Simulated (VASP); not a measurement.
All values below come from LDA (Ceperley-Alder, Perdew-Zunger), VASP's LDA PAW potentials (set 64) (plane waves; VASP).

VASP input:

**KPOINTS**
```
Automatic mesh
0
Gamma
12 12 9
0 0 0
```

File POSCAR:
```
NbIr
1
    2.8237231455     0.0000000000     0.0000000000
    0.0000000000     2.8237231455     0.0000000000
   -0.0000000000     0.0000000000     3.8426916061
Nb Ir
1 1
Direct
  0.5000000000   0.5000000000   0.5000000000
  0.0000000000   0.0000000000   0.0000000000
```

**INCAR**
```
SYSTEM = NbIr
PREC = Accurate
ENCUT = 400
EDIFF = 1E-8
NELM = 100
ALGO = Normal
LREAL = .FALSE.
LASPH = .TRUE.
ISMEAR = 1
SIGMA = 0.1
LMAXMIX = 6
LWAVE = .FALSE.
LCHARG = .FALSE.
IBRION = 1
ISIF = 2
NSW = 30
EDIFFG = -0.001
```

POTCAR, in this order: Nb_sv Ir (LDA.64 set). Program: vasp_std.

Output of the run:

OSZICAR:
```
       N       E                     dE             d eps       ncg     rms          rms(c)
DAV:   1     0.198736905892E+03    0.19874E+03   -0.10288E+04  4320   0.124E+03
DAV:   2    -0.108790546034E+02   -0.20962E+03   -0.20487E+03  4984   0.481E+02
DAV:   3    -0.233898186631E+02   -0.12511E+02   -0.12297E+02  7840   0.946E+01
DAV:   4    -0.238075621207E+02   -0.41774E+00   -0.41505E+00  5106   0.151E+01
DAV:   5    -0.238324488146E+02   -0.24887E-01   -0.24879E-01  7554   0.354E+00    0.144E+01
DAV:   6    -0.228678531136E+02    0.96460E+00   -0.20415E+00  5491   0.166E+01    0.446E+00
DAV:   7    -0.227509936659E+02    0.11686E+00   -0.13041E+00  7427   0.106E+01    0.251E+00
DAV:   8    -0.226773820186E+02    0.73612E-01   -0.32600E-01  6499   0.532E+00    0.102E+00
DAV:   9    -0.226738102018E+02    0.35718E-02   -0.11263E-02  5098   0.118E+00    0.446E-01
DAV:  10    -0.226729601852E+02    0.85002E-03   -0.29224E-03  6452   0.595E-01    0.372E-02
DAV:  11    -0.226729658407E+02   -0.56555E-05   -0.16048E-04  6609   0.113E-01    0.162E-02
DAV:  12    -0.226729680722E+02   -0.22316E-05   -0.97499E-06  6936   0.418E-02    0.572E-03
DAV:  13    -0.226729680590E+02    0.13277E-07   -0.65353E-07  6291   0.682E-03    0.325E-03
DAV:  14    -0.226729680652E+02   -0.62296E-08   -0.11307E-07  6410   0.421E-03    0.358E-04
DAV:  15    -0.226729680637E+02    0.14888E-08   -0.47270E-09  2808   0.742E-04
   1 F= -.22672968E+02 E0= -.22672968E+02  d E =-.226730E+02
```

### OUTCAR
```
------------------------ aborting loop because EDIFF is reached ----------------------------------------
  FORCE on cell =-STRESS in cart. coord.  units (eV):
  Direction    XX          YY          ZZ          XY          YZ          ZX
  --------------------------------------------------------------------------------------
  Total       -0.0019419     -0.0019419      0.0035991      0.0000000     -0.0000000      0.0000000
  in kB       -0.1015426     -0.1015426      0.1882005      0.0000000     -0.0000000      0.0000000
  external PRESSURE =      -0.0049615 kB  Pullay stress =       0.0000000 kB
  volume of cell :       30.64
      direct lattice vectors                 reciprocal lattice vectors
     2.823723145  0.000000000  0.000000000     0.354142368  0.000000000  0.000000000
     0.000000000  2.823723145  0.000000000     0.000000000  0.354142368  0.000000000
     0.000000000  0.000000000  3.842691606     0.000000000  0.000000000  0.260234258
  FREE ENERGIE OF THE ION-ELECTRON SYSTEM (eV)
  ---------------------------------------------------
  free  energy   TOTEN  =       -22.6729680637 eV

  energy  without entropy=      -22.6729689279  energy(sigma->0) =      -22.67296835

 reached required accuracy - stopping structural energy minimisation
```
(Selected blocks of OUTCAR.)

The structure comes from a computed database's NbIr entry (P4/mmm); how it stands against other phases isn't given here. It was relaxed first. The start is the result of an earlier pass.
